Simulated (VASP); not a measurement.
Method: PBE GGA, VASP's PBE PAW potentials (set 64) (plane waves; VASP).

VASP input:

File KPOINTS:
```
Automatic mesh
0
Gamma
7 7 4
0 0 0
```

### POSCAR
```
SnS2
1
    1.8250000000    -3.1609930000     0.0000000000
    1.8250000000     3.1609930000     0.0000000000
    0.0000000000     0.0000000000     5.9000000000
Sn S
1 2
Direct
  0.0000000000   0.0000000000   0.0000000000
  0.3333330000   0.6666670000   0.2500000000
  0.6666670000   0.3333330000   0.7500000000
```

**INCAR**
```
SYSTEM = SnS2
PREC = Accurate
ENCUT = 300
EDIFF = 1E-6
NELM = 100
ALGO = Normal
LREAL = .FALSE.
LASPH = .TRUE.
ISMEAR = -1
SIGMA = 0.02
GGA = PE
LMAXMIX = 4
LWAVE = .FALSE.
LCHARG = .FALSE.
ISIF = 3
IBRION = 2
NSW = 50
EDIFFG = -0.01
```

POTCAR, in this order: Sn_d S (PBE.64 set). Program: vasp_std.

The resulting files:

File OSZICAR:
```
...
DAV:   9    -0.131575968893E+02   -0.66433E-06   -0.24369E-07   684   0.524E-03
   2 F= -.13157597E+02 E0= -.13157597E+02  d E =-.839014E-02
       N       E                     dE             d eps       ncg     rms          rms(c)
DAV:   1    -0.132789630065E+02   -0.12137E+00   -0.25701E+00  1230   0.247E+01    0.207E+00
DAV:   2    -0.131929935067E+02    0.85969E-01   -0.15646E-01  1235   0.667E+00    0.890E-01
DAV:   3    -0.131697793564E+02    0.23214E-01   -0.68315E-02  1209   0.415E+00    0.242E-01
DAV:   4    -0.131692193839E+02    0.55997E-03   -0.25402E-03  1090   0.445E-01    0.137E-01
DAV:   5    -0.131689956702E+02    0.22371E-03   -0.27737E-04  1495   0.192E-01    0.458E-02
DAV:   6    -0.131689928359E+02    0.28343E-05   -0.25279E-05  1181   0.500E-02    0.135E-02
DAV:   7    -0.131689946754E+02   -0.18395E-05   -0.34102E-06  1132   0.154E-02    0.294E-03
DAV:   8    -0.131689937406E+02    0.93484E-06   -0.42764E-07   610   0.743E-03
   3 F= -.13168994E+02 E0= -.13168994E+02  d E =-.197870E-01
       N       E                     dE             d eps       ncg     rms          rms(c)
DAV:   1    -0.131753740964E+02   -0.63794E-02   -0.24250E-01  1135   0.529E+00    0.364E-01
DAV:   2    -0.131729264530E+02    0.24476E-02   -0.11727E-02  1260   0.127E+00    0.183E-01
DAV:   3    -0.131721770429E+02    0.74941E-03   -0.16682E-03  1257   0.613E-01    0.686E-02
DAV:   4    -0.131721014939E+02    0.75549E-04   -0.19681E-04  1517   0.182E-01    0.332E-02
DAV:   5    -0.131720878633E+02    0.13631E-04   -0.10815E-05  1419   0.402E-02    0.778E-03
DAV:   6    -0.131720862554E+02    0.16078E-05   -0.89658E-07   646   0.947E-03    0.174E-03
DAV:   7    -0.131720861286E+02    0.12679E-06   -0.28896E-07   558   0.724E-03
   4 F= -.13172086E+02 E0= -.13172086E+02  d E =-.309239E-02
       N       E                     dE             d eps       ncg     rms          rms(c)
DAV:   1    -0.131868953103E+02   -0.14809E-01   -0.92362E-01  1127   0.104E+01    0.713E-01
DAV:   2    -0.131776564816E+02    0.92388E-02   -0.45019E-02  1263   0.248E+00    0.359E-01
DAV:   3    -0.131748270253E+02    0.28295E-02   -0.61678E-03  1266   0.117E+00    0.139E-01
DAV:   4    -0.131745257081E+02    0.30132E-03   -0.79168E-04  1518   0.375E-01    0.633E-02
DAV:   5    -0.131744855203E+02    0.40188E-04   -0.45023E-05  1404   0.801E-02    0.155E-02
DAV:   6    -0.131744820509E+02    0.34694E-05   -0.43706E-06  1124   0.183E-02    0.369E-03
DAV:   7    -0.131744818028E+02    0.24814E-06   -0.35239E-07   594   0.644E-03
   5 F= -.13174482E+02 E0= -.13174482E+02  d E =-.548806E-02
       N       E                     dE             d eps       ncg     rms          rms(c)
DAV:   1    -0.131852117022E+02   -0.10730E-01   -0.53393E-01  1000   0.685E+00    0.604E-01
DAV:   2    -0.131800841528E+02    0.51275E-02   -0.33249E-02  1066   0.205E+00    0.312E-01
DAV:   3    -0.131778607459E+02    0.22234E-02   -0.36165E-03  1123   0.820E-01    0.162E-01
DAV:   4    -0.131774073223E+02    0.45342E-03   -0.11406E-03  1390   0.418E-01    0.524E-02
DAV:   5    -0.131773909547E+02    0.16368E-04   -0.13190E-04  1289   0.967E-02    0.225E-02
DAV:   6    -0.131773886024E+02    0.23523E-05   -0.83938E-06  1302   0.266E-02    0.538E-03
DAV:   7    -0.131773884181E+02    0.18427E-06   -0.17706E-06   793   0.203E-02
   6 F= -.13177388E+02 E0= -.13177388E+02  d E =-.290662E-02
       N       E                     dE             d eps       ncg     rms          rms(c)
DAV:   1    -0.132515130452E+02   -0.74124E-01   -0.47545E+00  1000   0.207E+01    0.187E+00
DAV:   2    -0.132076795991E+02    0.43833E-01   -0.29613E-01  1082   0.588E+00    0.940E-01
DAV:   3    -0.131885743513E+02    0.19105E-01   -0.27779E-02  1124   0.210E+00    0.519E-01
DAV:   4    -0.131836719501E+02    0.49024E-02   -0.11954E-02  1345   0.129E+00    0.143E-01
DAV:   5    -0.131835701310E+02    0.10182E-03   -0.11872E-03  1242   0.306E-01    0.562E-02
DAV:   6    -0.131835681771E+02    0.19539E-05   -0.73830E-05  1330   0.709E-02    0.183E-02
DAV:   7    -0.131835716162E+02   -0.34391E-05   -0.13995E-05  1100   0.553E-02    0.389E-03
DAV:   8    -0.131835727417E+02   -0.11255E-05   -0.22570E-06   858   0.103E-02    0.303E-03
DAV:   9    -0.131835730388E+02   -0.29711E-06   -0.34221E-07   651   0.602E-03
   7 F= -.13183573E+02 E0= -.13183573E+02  d E =-.909124E-02
       N       E                     dE             d eps       ncg     rms          rms(c)
DAV:   1    -0.134363794522E+02   -0.25281E+00   -0.18486E+01   992   0.412E+01    0.401E+00
DAV:   2    -0.132809575913E+02    0.15542E+00   -0.11685E+00  1096   0.115E+01    0.190E+00
DAV:   3    -0.132112657723E+02    0.69692E-01   -0.91978E-02  1114   0.359E+00    0.117E+00
DAV:   4    -0.131863703057E+02    0.24895E-01   -0.60864E-02  1292   0.262E+00    0.279E-01
DAV:   5    -0.131862051168E+02    0.16519E-03   -0.52862E-03  1137   0.641E-01    0.121E-01
DAV:   6    -0.131861940804E+02    0.11036E-04   -0.33322E-04  1305   0.158E-01    0.531E-02
DAV:   7    -0.131862205851E+02   -0.26505E-04   -0.62681E-05  1053   0.103E-01    0.907E-03
DAV:   8    -0.131862288136E+02   -0.82285E-05   -0.11704E-05  1099   0.249E-02    0.925E-03
DAV:   9    -0.131862305111E+02   -0.16976E-05   -0.20190E-06   956   0.148E-02    0.101E-03
DAV:  10    -0.131862306035E+02   -0.92406E-07   -0.20713E-07   660   0.367E-03
   8 F= -.13186231E+02 E0= -.13186231E+02  d E =-.117488E-01
       N       E                     dE             d eps       ncg     rms          rms(c)
DAV:   1    -0.132050202742E+02   -0.18790E-01   -0.12632E+00   998   0.100E+01    0.911E-01
DAV:   2    -0.131927917392E+02    0.12229E-01   -0.77729E-02  1062   0.299E+00    0.450E-01
DAV:   3    -0.131875969822E+02    0.51948E-02   -0.90923E-03  1158   0.125E+00    0.240E-01
DAV:   4    -0.131866971021E+02    0.89988E-03   -0.24552E-03  1382   0.596E-01    0.936E-02
DAV:   5    -0.131866864503E+02    0.10652E-04   -0.24544E-04  1166   0.136E-01    0.582E-02
DAV:   6    -0.131866834682E+02    0.29822E-05   -0.33381E-05  1171   0.660E-02    0.959E-03
DAV:   7    -0.131866867380E+02   -0.32699E-05   -0.69855E-06  1201   0.325E-02    0.766E-03
DAV:   8    -0.131866872274E+02   -0.48940E-06   -0.58767E-07   657   0.600E-03
   9 F= -.13186687E+02 E0= -.13186687E+02  d E =-.122054E-01
       N       E                     dE             d eps       ncg     rms          rms(c)
DAV:   1    -0.132226775565E+02   -0.35991E-01   -0.92218E-01  1200   0.152E+01    0.111E+00
DAV:   2    -0.131937477671E+02    0.28930E-01   -0.52147E-02  1228   0.372E+00    0.528E-01
DAV:   3    -0.131852756395E+02    0.84721E-02   -0.26955E-02  1212   0.251E+00    0.139E-01
DAV:   4    -0.131851232100E+02    0.15243E-03   -0.10428E-03  1038   0.312E-01    0.875E-02
DAV:   5    -0.131849979176E+02    0.12529E-03   -0.10927E-04  1423   0.122E-01    0.283E-02
DAV:   6    -0.131849848629E+02    0.13055E-04   -0.19740E-05  1189   0.547E-02    0.648E-03
DAV:   7    -0.131849855647E+02   -0.70178E-06   -0.20388E-06   831   0.143E-02
  10 F= -.13184986E+02 E0= -.13184986E+02  d E =0.170166E-02
       N       E                     dE             d eps       ncg     rms          rms(c)
DAV:   1    -0.132101787254E+02   -0.25194E-01   -0.55814E-01  1201   0.115E+01    0.886E-01
DAV:   2    -0.131920733342E+02    0.18105E-01   -0.33357E-02  1222   0.303E+00    0.415E-01
DAV:   3    -0.131869355134E+02    0.51378E-02   -0.16137E-02  1213   0.197E+00    0.112E-01
DAV:   4    -0.131868722245E+02    0.63289E-04   -0.63881E-04  1067   0.238E-01    0.733E-02
DAV:   5    -0.131868230120E+02    0.49213E-04   -0.67151E-05  1452   0.935E-02    0.219E-02
DAV:   6    -0.131868253325E+02   -0.23205E-05   -0.97420E-06  1218   0.347E-02    0.509E-03
DAV:   7    -0.131868253857E+02   -0.53125E-07   -0.10334E-06   706   0.827E-03
  11 F= -.13186825E+02 E0= -.13186825E+02  d E =-.138158E-03
```

### OUTCAR
```
------------------------ aborting loop because EDIFF is reached ----------------------------------------
  FORCE on cell =-STRESS in cart. coord.  units (eV):
  Direction    XX          YY          ZZ          XY          YZ          ZX
  --------------------------------------------------------------------------------------
  Total        0.0131643      0.0131644     -0.0206658     -0.0000000      0.0000000      0.0000000
  in kB        0.2827752      0.2827752     -0.4439083     -0.0000000      0.0000000      0.0000000
  external PRESSURE =       0.0405473 kB  Pullay stress =       0.0000000 kB
  volume of cell :       74.59
      direct lattice vectors                 reciprocal lattice vectors
     1.848159337 -3.201106159 -0.000000000     0.270539444 -0.156196007  0.000000000
     1.848159337  3.201106159  0.000000000     0.270539444  0.156196007 -0.000000000
    -0.000000000  0.000000000  6.303753572     0.000000000 -0.000000000  0.158635643
  FREE ENERGIE OF THE ION-ELECTRON SYSTEM (eV)
  ---------------------------------------------------
  free  energy   TOTEN  =       -13.1868253857 eV

  energy  without entropy=      -13.1868253857  energy(sigma->0) =      -13.18682539

 reached required accuracy - stopping structural energy minimisation
```
(Selected blocks of OUTCAR.)

### CONTCAR
```
SnS2
   1.00000000000000
     1.8481593373261822   -3.2011061591568235   -0.0000000000000001
     1.8481593373261822    3.2011061591568235    0.0000000000000001
    -0.0000000000000001    0.0000000000000002    6.3037535720366629
  Sn              S
     1     2
Direct
     0.0000000000000000    0.0000000000000000    0.0000000000000000
     0.3333330000000032    0.6666669999999968    0.2344705630338517
     0.6666669999999968    0.3333330000000032    0.7655294369661483
```

At this cut-off the stress carries a Pulay error, which pulls relaxed volumes low. Energy and stress use the plane-wave basis of the starting cell.

The structure is a typed SnS2 crystal (P-3m1). This run relaxes it. Symmetry was kept, so distortions that lower it aren't found. The run is one of a series of settings (EDIFFG = -0.01, IBRION = 2, ISIF = 3, NSW = 50 against the base run), some of them coarse on purpose.
